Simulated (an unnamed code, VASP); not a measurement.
# TaS2 (1T-TaS2, 1 layer): VASP beside the unnamed code, part 2 of 2

One calculation is typed for both programs; each brings its own data sets. How far apart do they land? Of the first pair: The structure shown is the start of the unnamed-code relaxation below; VASP solves that cell, so the two are compared at the walk's first step.

VASP 6.6.1 and the unnamed code.

So far: The starting structure; the unnamed code: relaxation, PBE; VASP: single point, PBE, start cell, pair 1.

## (3) VASP: single point, PBE, start cell, pair 1 (continued)

Level of this step: PBE; plane waves and PAW (S, Ta_pv) (VASP).

Numbers of over 12 decimals in the logs are rounded to 6 here.

Parts of OUTCAR (step 3):

```text
ion  position               nearest neighbor table
   1  0.667  0.333  0.411-   3 2.60   3 2.60   3 2.60
   2  0.333  0.667  0.589-   3 2.60   3 2.60   3 2.60
   3  0.000  0.000  0.500-   1 2.60   2 2.60   1 2.60   2 2.60   1 2.60   2 2.60

  LATTYP: Found a hexagonal cell.
 ALAT       =     3.3400000000
 C/A-ratio  =     5.8347185629

 Subroutine GETGRP returns: Found 12 space group operations
 (whereof 12 operations were pure point group operations)

The static configuration has the point symmetry D_3d.

 Found     19 irreducible k-points:

   k-points           NKPTS =     19   k-points in BZ     NKDIM =     19   number of bands    NBANDS=     17

   dimension x,y,z NGX =    24 NGY =   24 NGZ =  128
   dimension x,y,z NGXF=    48 NGYF=   48 NGZF=  256

   ENCUT  =  400.0 eV  29.40 Ry    5.42 a.u.   5.45  5.45 31.78*2*pi/ulx,y,z

   NELECT =      23.0000    total number of electrons

 k-points in reciprocal lattice and weights: Automatic mesh
   0.00000000  0.00000000  0.00000000       0.007
   0.08333333  0.00000000  0.00000000       0.042
   0.16666667  0.00000000  0.00000000       0.042
   0.25000000  0.00000000  0.00000000       0.042
   0.33333333  0.00000000  0.00000000       0.042
   0.41666667  0.00000000  0.00000000       0.042
   0.50000000  0.00000000  0.00000000       0.021
   0.08333333  0.08333333  0.00000000       0.042
   0.16666667  0.08333333  0.00000000       0.083
[...]
0.33333333  0.25000000  0.00000000       0.083
   0.33333333  0.33333333  0.00000000       0.014

 dipolmoment           0.000000      0.000000     -0.000000 electrons x Angstroem

 average (electrostatic) potential at core
       1 -93.6359       2 -93.6359       3 -45.9016

 E-fermi :  -2.0491

 k-point     1 :       0.0000    0.0000    0.0000
  band No.  band energies     occupation
    ...
      8      -4.5126      2.00000
      9      -4.5126      2.00000
     10      -2.1516      1.77172
     11      -2.1195      1.60674
     12      -2.1195      1.60674
     13      -1.4114      0.00001
     14      -1.4114      0.00001
     15       1.4237      0.00000
     16       1.4237      0.00000
     17       2.3263      0.00000

 k-point     2 :       0.0833    0.0000    0.0000
  band No.  band energies     occupation
    ...
      8      -4.4704      2.00000
      9      -4.1660      2.00000
     10      -2.9301      2.00000
     11      -2.4764      1.99961
     12      -2.0274      0.78591
     13      -1.2357      0.00000
     14      -1.0755      0.00000
     15       1.2048      0.00000
     16       1.4355      0.00000
     17       2.5949      0.00000

 k-point     3 :       0.1667    0.0000    0.0000
  band No.  band energies     occupation
    ...
      8      -4.3990      2.00000
      9      -4.2731      2.00000
     10      -3.9359      2.00000
     11      -2.9440      2.00000
     12      -2.1388      1.71451
     13      -1.0688      0.00000
     14      -0.6288      0.00000
     15       1.0110      0.00000
     16       1.5095      0.00000
     17       3.1283      0.00000

  Total       -2.3844154     -2.3844157     -8.7227042      0.0000000      0.0000000     -0.0000000
  in kB      -20.2909572    -20.2909593    -74.2286836      0.0000000      0.0000000     -0.0000000
  external PRESSURE =     -38.2702000 kB  Pullay stress =       0.0000000 kB

  energy-cutoff  :      400.00
  volume of cell :      188.27
      direct lattice vectors                 reciprocal lattice vectors
     3.340000000  0.000000000  0.000000000     0.299401198  0.172859353  0.000000000
    -1.670000000  2.892525000  0.000000000     0.000000000  0.345718706  0.000000000
     0.000000000  0.000000000 19.487960000     0.000000000  0.000000000  0.051313734

 POSITION                                       TOTAL-FORCE (eV/Angst)
 -----------------------------------------------------------------------------------
      1.67000      0.96417      8.00000        -0.000000     -0.000000      2.494564
     -0.00000      1.92835     11.48796         0.000000      0.000000     -2.494564
      0.00000      0.00000      9.74398         0.000000      0.000000      0.000000
 -----------------------------------------------------------------------------------
    total drift:                                0.000000     -0.000000     -0.000000

  FREE ENERGIE OF THE ION-ELECTRON SYSTEM (eV)
  ---------------------------------------------------
  free  energy   TOTEN  =       -22.6233902795 eV

  energy  without entropy=      -22.6057975024  energy(sigma->0) =      -22.61459389

 vacuum level on the upper side and lower side of the slab         3.265         3.265

 total charge
# of ion       s       p       d       tot
------------------------------------------
    1        1.362   2.293   0.000   3.655
    2        1.362   2.293   0.000   3.655
    3        0.277   6.161   2.153   8.592
--------------------------------------------------
tot          3.002  10.747   2.153  15.902

[... 3 further parts left out ...]
```

## (4) Differences

Known differences besides the potentials themselves: the data sets hold 25 valence electrons in the unnamed code (on its default PAW (the set named soft_2) files) and 23 in VASP; the cutoff is 420 eV in the unnamed code and 400 eV in VASP. Total energies have different zeros and are not compared.

Forces (eV/Å; atoms numbered as in POSCAR):

| atom | unnamed code x, y, z | VASP x, y, z |
| --- | --- | --- |
| S1 | 0.000, 0.000, 2.494 | 0.000, 0.000, 2.495 |
| S2 | 0.000, 0.000, -2.494 | 0.000, 0.000, -2.495 |
| Ta3 | 0.000, 0.000, 0.000 | 0.000, 0.000, 0.000 |

The forces differ by 0.2 meV/Å r.m.s., which is 0.0 % of the r.m.s. force of 1.176 eV/Å (both taken over all components). Where the cell holds vacuum, a pressure given here is an average over it and none of the material.

## (5) the unnamed code: relaxation, PBE

This run makes the geometry at which the two programs are then compared.

The structure compared here is the end of the unnamed-code relaxation.

This is the run of step 2 again, met here at its other cell.

## (6) VASP: single point, PBE, cell relaxed in part, pair 2

The same cell, functional, mesh and smearing now go to VASP, with its own data sets.

Contents of INCAR:

```
SYSTEM = TaS2
PREC = Accurate
ENCUT = 500
EDIFF = 1E-06
NELM = 120
ISMEAR = -1
SIGMA = 0.05
LREAL = .FALSE.
ALGO = Normal
GGA = PE
NBANDS = 17
LASPH = .TRUE.
LORBIT = 11
LWAVE = .FALSE.
LCHARG = .FALSE.
ISIF = 2
LDIPOL = .TRUE.
IDIPOL = 3
DIPOL = 0.5 0.5 0.5
LVHAR = .TRUE.
GGA_COMPAT = .FALSE.
NELMDL = -8
```

Contents of POSCAR:

```
TaS2
1.0
    3.3811957867      0.0000000000      0.0000000000
   -1.6905978933      2.9282014464      0.0000000000
    0.0000000000      0.0000000000     19.4879602444
S Ta
2 1
Direct
    0.6666666667      0.3333333333      0.4214670972
    0.3333333333      0.6666666667      0.5785329020
    0.0000000000      0.0000000000      0.5000000009
```

Contents of KPOINTS:

```
Automatic mesh
0
Gamma
12 12 1
0 0 0
```

PAW data sets: S and Ta_pv (PBE family, release 64).

On the command line:

```console
$ mpirun -np 1 vasp_std
```

Log:

```text
[... set-up lines as in an earlier step ...]
 entering main loop
       N       E                     dE             d eps       ncg     rms          rms(c)
DAV:   1     0.133052632013E+03    0.13305E+03   -0.10461E+04   798   0.993E+02
DAV:   2    -0.111511824390E+02   -0.14420E+03   -0.14234E+03   833   0.211E+02
DAV:   3    -0.246121222868E+02   -0.13461E+02   -0.13328E+02   895   0.635E+01
DAV:   4    -0.248471747175E+02   -0.23505E+00   -0.23379E+00   929   0.948E+00
[...]
DAV:  23    -0.231604897442E+02   -0.70000E-05   -0.35940E-07   708   0.158E-03    0.365E-04
DAV:  24    -0.231604927124E+02   -0.29682E-05   -0.12202E-07   698   0.974E-04    0.633E-04
DAV:  25    -0.231604930547E+02   -0.34238E-06   -0.90325E-09   624   0.392E-04
   1 F= -.23160493E+02 E0= -.23153675E+02  d E =-.136369E-01
```

Parts of OUTCAR (step 6):

```text
  Total       -0.0232845     -0.0232845      0.0055082     -0.0000000     -0.0000000     -0.0000000
  in kB       -0.1933481     -0.1933481      0.0457384     -0.0000000     -0.0000000     -0.0000000
  external PRESSURE =      -0.1136526 kB  Pullay stress =       0.0000000 kB

 POSITION                                       TOTAL-FORCE (eV/Angst)
 -----------------------------------------------------------------------------------
      1.69060      0.97607      8.21353        -0.000000      0.000000     -0.009788
     -0.00000      1.95213     11.27443         0.000000     -0.000000      0.009788
      0.00000      0.00000      9.74398         0.000000     -0.000000      0.000000
 -----------------------------------------------------------------------------------
    total drift:                                0.000000     -0.000000     -0.000003

  FREE ENERGIE OF THE ION-ELECTRON SYSTEM (eV)
  ---------------------------------------------------
  free  energy   TOTEN  =       -23.1604930547 eV

  energy  without entropy=      -23.1468561263  energy(sigma->0) =      -23.15367459

[... 1 part as in an earlier step ...]

[... 2 further parts left out ...]
[key lines of the parts left out:]
E-fermi :  -1.8462
```

## (7) Differences

What differs besides the data sets and the points named for the pairs above, as far as they apply: the data sets hold 25 valence electrons in the unnamed code (on its default PAW (the set named soft_2) files) and 23 in VASP; the cutoff is 420 eV in the unnamed code and 500 eV in VASP; the unnamed code's pressure holds a Pulay correction, VASP's none. Total energies have different zeros and are not compared.

The two programs side by side:

| quantity | unnamed code | VASP | difference |
| --- | --- | --- | --- |
| pressure (GPa) | 0.00 | -0.01 | +0.01 |
| work function, lower of the two faces (eV) | 5.04 | 5.02 | +0.02 |
| work function, higher of the two faces (eV) | 5.04 | 5.02 | +0.02 |

The largest component of a force difference here is 6 meV/Å. Where the cell holds vacuum, a pressure given here is an average over it and none of the material.

## (8) Summary of results

- r.m.s. force difference (single point, PBE, start cell, pair 1): 0.021 % of the r.m.s. force
- difference in work function, higher of the two faces (single point, PBE, cell relaxed in part, pair 2): 0.016 eV

The r.m.s. force difference is 0.021 % of the r.m.s. force (single point, PBE, start cell, pair 1), within the 3 % picked in this series as the mark of a large difference. The data sets hold unlike numbers of valence electrons (25 in the unnamed code and 23 in VASP), so part of the differences may come from the potentials. How closely two codes agree says nothing of how well the functional describes the real material.

[Lines on the potential files, build, host, timing and source positions are cut from VASP's logs without a mark.]

[Logs are printed without paths, hosts, clocks, repeated set-up lines and the standing remarks that a program may print on its own settings, such as how far it seeks lower states.]

[Hosts, paths, dates, database ids (printed as entryN), source tags and the programs' standing remarks are cut or masked in the printed files.]

[VASP runs that did not converge can be left out without a line of their own.]
